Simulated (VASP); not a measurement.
BaF2 (fluorite):

```xyz
3
Lattice="0.0000 3.1000 3.1000 3.1000 0.0000 3.1000 3.1000 3.1000 0.0000" Properties=species:S:1:pos:R:3 pbc="T T T"
Ba     0.0000     0.0000     0.0000
F      1.5500     1.5500     1.5500
F      4.6500     4.6500     4.6500
```

The lowest empty band near Γ, direction [110], from PBE with spin-orbit coupling in VASP (PAW); its two spin partners are averaged. The gap over the points computed is 6.75 eV, and the next band on that side lies 2.41 eV away at the edge.

Run with 520 eV cut-off, 7×7×7 Γ-centred mesh, Gaussian smearing of 0.050 eV, potentials Ba_sv F.

```json
[
 {"distance from the edge in k (1/Å)": "0.025", "distance in energy (meV)": "4.9"},
 {"distance from the edge in k (1/Å)": "0.035", "distance in energy (meV)": "9.6"},
 {"distance from the edge in k (1/Å)": "0.050", "distance in energy (meV)": "19.5"},
 {"distance from the edge in k (1/Å)": "0.070", "distance in energy (meV)": "38.1"}
]
```

Q: Fit E(1 + αE) = ħ²k²/2m* (ħ²/2m0 = 3.810 eV Å²) and predict the row at 0.095 1/Å.

A: The rows don't resolve α, so a parabola serves: the electron mass is m* = 0.489 m0, and so 70.2 meV. The run gave 69.8 meV, -0.4 meV from the fit.

Left out are points under 3 meV from the edge, since the levels carry 0.1 meV, and points farther than half the way to the next band.

The compound is BaF2 in the fluorite structure. The cell was not relaxed at this level.
